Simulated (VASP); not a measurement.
Method: r2SCAN meta-GGA, VASP's PBE PAW potentials (set 64) (plane waves; VASP).

Input for VASP

### KPOINTS
```
Automatic mesh
0
Gamma
16 16 16
0 0 0
```

File KPOINTS_OPT:
```
k-points along high-symmetry lines
10
Line-mode
Reciprocal
  0.000000   0.000000   0.000000 ! GAMMA
  0.500000   0.000000   0.500000 ! X

  0.500000   0.000000   0.500000 ! X
  0.625000   0.250000   0.625000 ! U

  0.375000   0.375000   0.750000 ! K
  0.000000   0.000000   0.000000 ! GAMMA

  0.000000   0.000000   0.000000 ! GAMMA
  0.500000   0.500000   0.500000 ! L

  0.500000   0.500000   0.500000 ! L
  0.500000   0.250000   0.750000 ! W

  0.500000   0.250000   0.750000 ! W
  0.500000   0.000000   0.500000 ! X
```

### POSCAR
```
NbC
1
   -0.0000000000     2.2404591172     2.2404591172
    2.2404591172     0.0000000000     2.2404591172
    2.2404591172     2.2404591172     0.0000000000
Nb C
1 1
Direct
  0.0000000000   0.0000000000   0.0000000000
  0.5000000000   0.5000000000   0.5000000000
```

INCAR:
```
! general
SYSTEM  = NbC
PREC    = Accurate
ENCUT   = 520
LREAL   = .False.
LASPH   = .True.

! electronic loop
EDIFF   = 1E-7
NELM    = 100
ALGO    = Normal
LMAXMIX = 4
LMIXTAU = .True.

! smearing
ISMEAR  = -5

! functional
METAGGA = R2SCAN

! ions
ISIF    = 2

! output
LWAVE   = .False.
LCHARG  = .False.
LORBIT  = 11
NEDOS   = 601
```

POTCAR, in this order: Nb_sv C (PBE.64 set). Program: vasp_std.

What VASP printed:

**OUTCAR**
```
 ion  position               nearest neighbor table
   1  0.000  0.000  0.000-   2 2.24   2 2.24   2 2.24   2 2.24   2 2.24   2 2.24
   2  0.500  0.500  0.500-   1 2.24   1 2.24   1 2.24   1 2.24   1 2.24   1 2.24
  LATTYP: Found a face centered cubic cell.
 ALAT       =     4.4809182344
 Subroutine PRICEL returns:
 Original cell was already a primitive cell.
 Subroutine GETGRP returns: Found 48 space group operations
The static configuration has the point symmetry O_h .
The dynamic configuration has the point symmetry O_h .
 Subroutine INISYM returns: Found 48 space group operations
 Subroutine IBZKPT returns following result:
 Found    145 irreducible k-points:

 Following reciprocal coordinates:
            Coordinates               Weight
  0.000000  0.000000  0.000000      1.000000
  0.062500  0.000000  0.000000      8.000000
  0.125000  0.000000  0.000000      8.000000
  0.187500  0.000000  0.000000      8.000000
  0.250000  0.000000  0.000000      8.000000
  0.312500  0.000000  0.000000      8.000000
  0.375000  0.000000  0.000000      8.000000
  0.437500  0.000000  0.000000      8.000000
  0.500000  0.000000  0.000000      4.000000
  0.062500  0.062500  0.000000      6.000000
  0.125000  0.062500  0.000000     24.000000
  0.187500  0.062500  0.000000     24.000000
  0.250000  0.062500  0.000000     24.000000
  0.312500  0.062500  0.000000     24.000000
  0.375000  0.062500  0.000000     24.000000
  0.437500  0.062500  0.000000     24.000000
  0.500000  0.062500  0.000000     24.000000
 -0.437500  0.062500  0.000000     24.000000
 -0.375000  0.062500  0.000000     24.000000
 -0.312500  0.062500  0.000000     24.000000
 -0.250000  0.062500  0.000000     24.000000
 -0.187500  0.062500  0.000000     24.000000
 -0.125000  0.062500  0.000000     24.000000
 -0.062500  0.062500  0.000000     12.000000
...
```

OSZICAR:
```
       N       E                     dE             d eps       ncg     rms          rms(c)
DAV:   1     0.131884752532E+03    0.13188E+03   -0.94837E+03  3488   0.146E+03
DAV:   2    -0.359149711611E+02   -0.16780E+03   -0.16055E+03  4000   0.509E+02
DAV:   3    -0.454267257343E+02   -0.95118E+01   -0.92601E+01  5276   0.978E+01
DAV:   4    -0.460443958120E+02   -0.61767E+00   -0.61383E+00  5264   0.241E+01
DAV:   5    -0.460769001624E+02   -0.32504E-01   -0.32408E-01  5508   0.426E+00    0.143E+01
DAV:   6    -0.353625524490E+02    0.10714E+02   -0.15132E+01  5544   0.476E+01    0.320E+00
DAV:   7    -0.360058566486E+02   -0.64330E+00   -0.55883E-01  4536   0.103E+01    0.151E+00
DAV:   8    -0.359144031121E+02    0.91454E-01   -0.28561E-01  4400   0.665E+00    0.980E-01
DAV:   9    -0.360567812981E+02   -0.14238E+00   -0.18943E-01  3808   0.466E+00    0.290E-01
DAV:  10    -0.360733805264E+02   -0.16599E-01   -0.21666E-02  4200   0.156E+00    0.229E-01
DAV:  11    -0.360735732212E+02   -0.19269E-03   -0.15940E-03  5264   0.368E-01    0.185E-01
DAV:  12    -0.360720357608E+02    0.15375E-02   -0.16449E-03  3896   0.492E-01    0.331E-02
DAV:  13    -0.360735298626E+02   -0.14941E-02   -0.57623E-04  3728   0.270E-01    0.170E-02
DAV:  14    -0.360736458937E+02   -0.11603E-03   -0.65252E-05  4368   0.931E-02    0.116E-02
DAV:  15    -0.360736913701E+02   -0.45476E-04   -0.33636E-05  3908   0.577E-02    0.138E-02
DAV:  16    -0.360736855316E+02    0.58385E-05   -0.69589E-06  4552   0.316E-02    0.463E-03
DAV:  17    -0.360736873680E+02   -0.18364E-05   -0.20476E-06  4072   0.176E-02    0.163E-03
DAV:  18    -0.360736866616E+02    0.70636E-06   -0.19424E-07  3004   0.429E-03    0.162E-03
DAV:  19    -0.360736875438E+02   -0.88220E-06   -0.15962E-07  2136   0.522E-03    0.247E-03
DAV:  20    -0.360736873859E+02    0.15789E-06   -0.69907E-08  2064   0.432E-03    0.910E-04
DAV:  21    -0.360736875460E+02   -0.16001E-06   -0.22797E-08  2008   0.161E-03    0.127E-03
DAV:  22    -0.360736876096E+02   -0.63648E-07   -0.86348E-09  2004   0.145E-03
   1 F= -.36073688E+02 E0= -.36073688E+02  d E =0.000000E+00
       N       E                     dE             ncg
```

**OUTCAR**
```
------------------------ aborting loop because EDIFF is reached ----------------------------------------
  FORCE on cell =-STRESS in cart. coord.  units (eV):
  Direction    XX          YY          ZZ          XY          YZ          ZX
  --------------------------------------------------------------------------------------
  Total        0.0018328      0.0018328      0.0018328      0.0000000      0.0000000      0.0000000
  in kB        0.1305501      0.1305501      0.1305501      0.0000000      0.0000000      0.0000000
  external PRESSURE =       0.1305501 kB  Pullay stress =       0.0000000 kB
  volume of cell :       22.49
      direct lattice vectors                 reciprocal lattice vectors
     0.000000000  2.240459117  2.240459117    -0.223168544  0.223168544  0.223168544
     2.240459117  0.000000000  2.240459117     0.223168544 -0.223168544  0.223168544
     2.240459117  2.240459117  0.000000000     0.223168544  0.223168544 -0.223168544
 POSITION                                       TOTAL-FORCE (eV/Angst)
 -----------------------------------------------------------------------------------
      0.00000      0.00000      0.00000        -0.000000      0.000000     -0.000000
      2.24046      2.24046      2.24046         0.000000     -0.000000      0.000000
 -----------------------------------------------------------------------------------
    total drift:                                0.000000     -0.000000     -0.000000
  FREE ENERGIE OF THE ION-ELECTRON SYSTEM (eV)
  ---------------------------------------------------
  free  energy   TOTEN  =       -36.0736876096 eV

  energy  without entropy=      -36.0736876096  energy(sigma->0) =      -36.07368761

 total charge

# of ion       s       p       d       tot
------------------------------------------
    1        2.163   6.080   2.359  10.603
    2        0.894   1.537   0.000   2.431
--------------------------------------------------
tot          3.057   7.618   2.359  13.033
```
(Selected blocks of OUTCAR.)

For a metal the tetrahedron method with Blöchl corrections gives inexact stress and forces.

The compound is NbC in the rock salt structure. It was relaxed first. The electron count is odd and the run is not spin-polarised, which forces a metal.
